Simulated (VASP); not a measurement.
Level of theory: PBEsol GGA, VASP's PBE PAW potentials (set 64) (plane waves; VASP 6.6.1).

VASP ran on this input.

**KPOINTS**
```
Regular mesh
0
Gamma
  5 5 5
```

File POSCAR:
```
PbS
1
    0.0000000000     2.9700000000     2.9700000000
    2.9700000000     0.0000000000     2.9700000000
    2.9700000000     2.9700000000     0.0000000000
Pb S
1 1
Direct
  0.0000000000   0.0000000000   0.0000000000
  0.5000000000   0.5000000000   0.5000000000
```

INCAR:
```
! general
SYSTEM  = PbS
PREC    = Accurate
ENCUT   = 300
LREAL   = .False.   ! projection in real space or not
LASPH   = .True.   ! aspherical one-centre terms

! electronic loop
EDIFF   = 1E-6   ! SCF stop (eV)
NELM    = 100
ALGO    = Normal
LMAXMIX = 4   ! l cut-off of mixed one-centre charges

! smearing
ISMEAR  = -1   ! Fermi-Dirac
SIGMA   = 0.05   ! width (eV)

! functional
GGA     = PS   ! PBEsol

! ions
ISIF    = 2   ! forces and stress, cell fixed

! output
LWAVE   = .False.
LCHARG  = .False.
```

POTCAR, in this order: Pb_d S (PBE.64 set). Program: vasp_std.

The resulting files:

**OSZICAR**
```
       N       E                     dE             d eps       ncg     rms          rms(c)
DAV:   1     0.136219221019E+03    0.13622E+03   -0.75028E+03   280   0.957E+02
DAV:   2     0.104055420432E+01   -0.13518E+03   -0.13298E+03   310   0.305E+02
DAV:   3    -0.966089399915E+01   -0.10701E+02   -0.10657E+02   376   0.890E+01
DAV:   4    -0.986424643428E+01   -0.20335E+00   -0.20329E+00   338   0.151E+01
DAV:   5    -0.987032805794E+01   -0.60816E-02   -0.60814E-02   402   0.232E+00    0.447E+00
DAV:   6    -0.947107082536E+01    0.39926E+00   -0.12395E+00   420   0.874E+00    0.309E+00
DAV:   7    -0.946753916772E+01    0.35317E-02   -0.11312E-01   286   0.193E+00    0.164E+00
DAV:   8    -0.946704267274E+01    0.49649E-03   -0.11017E-02   340   0.125E+00    0.131E-01
DAV:   9    -0.946687176551E+01    0.17091E-03   -0.19613E-03   416   0.389E-01    0.755E-02
DAV:  10    -0.946693645505E+01   -0.64690E-04   -0.17157E-04   304   0.860E-02    0.255E-02
DAV:  11    -0.946693711770E+01   -0.66265E-06   -0.16671E-05   346   0.501E-02    0.916E-03
DAV:  12    -0.946693718320E+01   -0.65506E-07   -0.12951E-06   206   0.182E-02
   1 F= -.94669372E+01 E0= -.94669368E+01  d E =-.707017E-06
```

**OUTCAR**
```
------------------------ aborting loop because EDIFF is reached ----------------------------------------
  FORCE on cell =-STRESS in cart. coord.  units (eV):
  Direction    XX          YY          ZZ          XY          YZ          ZX
  --------------------------------------------------------------------------------------
  Total       -0.5945185     -0.5945185     -0.5945185      0.0000000      0.0000000     -0.0000000
  in kB      -18.1792758    -18.1792758    -18.1792758      0.0000000      0.0000000     -0.0000000
  external PRESSURE =     -18.1792758 kB  Pullay stress =       0.0000000 kB
  volume of cell :       52.40
      direct lattice vectors                 reciprocal lattice vectors
     0.000000000  2.970000000  2.970000000    -0.168350168  0.168350168  0.168350168
     2.970000000  0.000000000  2.970000000     0.168350168 -0.168350168  0.168350168
     2.970000000  2.970000000  0.000000000     0.168350168  0.168350168 -0.168350168
  FREE ENERGIE OF THE ION-ELECTRON SYSTEM (eV)
  ---------------------------------------------------
  free  energy   TOTEN  =        -9.4669371832 eV

  energy  without entropy=       -9.4669364762  energy(sigma->0) =       -9.46693683
```
(Selected blocks of OUTCAR.)

### OUTCAR
```
 val. band max:        5.2001734341   @ k =   0.4000   0.0000   0.0000

 cond. band min:       6.4508905965   @ k =   0.4000   0.0000   0.0000


 Fermi energy:         5.8299112003

 k-point     1 :       0.0000    0.0000    0.0000
  band No.  band energies     occupation
      1     -11.0956      2.00000
      2     -11.0956      2.00000
      3     -11.0956      2.00000
      4     -11.0830      2.00000
      5     -11.0830      2.00000
      6      -7.9422      2.00000
      7      -0.4443      2.00000
      8       3.4746      2.00000
      9       3.4746      2.00000
     10       3.4746      2.00000
     11      10.7741      0.00000
     12      10.7741      0.00000
     13      10.7741      0.00000
     14      12.2921      0.00000

 k-point     2 :       0.2000    0.0000    0.0000
  band No.  band energies     occupation
      1     -11.0969      2.00000
      2     -11.0969      2.00000
      3     -11.0941      2.00000
      4     -11.0763      2.00000
      5     -11.0763      2.00000
      6      -7.6084      2.00000
      7      -1.4451      2.00000
      8       3.5796      2.00000
      9       3.5796      2.00000
     10       4.1841      2.00000
     11       8.5184      0.00000
     12       9.2586      0.00000
     13       9.2586      0.00000
     14      12.2163      0.00000

 k-point     3 :       0.4000    0.0000    0.0000
  band No.  band energies     occupation
      1     -11.1130      2.00000
      2     -11.1130      2.00000
      3     -11.0932      2.00000
      4     -11.0516      2.00000
      5     -11.0516      2.00000
      6      -6.8637      2.00000
      7      -2.9584      2.00000
      8       3.8150      2.00000
      9       3.8150      2.00000
     10       5.2002      1.99999
     11       6.4509      0.00001
     12       7.7571      0.00000
     13       7.7571      0.00000
     14      13.4399      0.00000

 k-point     4 :       0.2000    0.2000    0.0000
  band No.  band energies     occupation
...
```

At this cut-off the stress carries a Pulay error, which pulls relaxed volumes low. Unless said otherwise, spin-orbit coupling is left out, though it shifts the bands of the heavy elements here.

The band edges listed are those on the mesh only. Rock-salt PbS has its gap at L (0.5 0 0), which this 5×5×5 Gamma-centred mesh misses, so the gap read from them is far too wide for this level.

The structure is a typed PbS crystal. The cell was not relaxed at this level.
